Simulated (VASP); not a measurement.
```xyz
2
Lattice="0.0000 2.3387 2.3560 2.3820 0.0000 2.3560 2.3820 2.3387 0.0000" Properties=species:S:1:pos:R:3 pbc="T T T"
Hf     0.0000     0.0000     0.0000
C      2.4251     2.3387     2.3560
```

The base run (VASP): PBE GGA, plane waves, VASP's PBE PAW potentials (set 64). Numerical set-up: 520 eV cut-off, 12×12×12 Γ-centred mesh, first-order Methfessel-Paxton smearing of 0.10 eV, potentials Hf_pv C.

One setting is varied; ΔE counts from the base run. The base run took about 50 core-seconds. The timings are rough (shared machines, no repeats); factors under 2 mean little.

Pressures at a finite cut-off, here 520 eV, hold a Pulay part, which wasn't tested here.

| setting | cost over the base run | electronic steps | ΔE (meV/atom) | pressure (GPa) |
|---|---|---|---|---|
| PREC = Low | about 1/2 | 13 | -0.1 | -9.64 |
| PREC = Normal | about 1/2 | 13 | 0.0 | -9.65 |
| base run | reference | 13 | 0.0 | -9.65 |
| PREC = Single | within a factor of 2 | 13 | 0.0 | -9.66 |
| LASPH = .FALSE. | within a factor of 2 | 13 | 0.1 | -9.64 |
| ADDGRID = .TRUE. | within a factor of 2 | 13 | 0.0 | -9.65 |
| LREAL = Auto | within a factor of 2 | 13 | -0.2 | -9.63 |

Left out are runs that failed, have no time on record or changed the cell.

The compound is HfC in the rock salt structure. The cell was not relaxed at this level, it is distorted from the ideal structure.
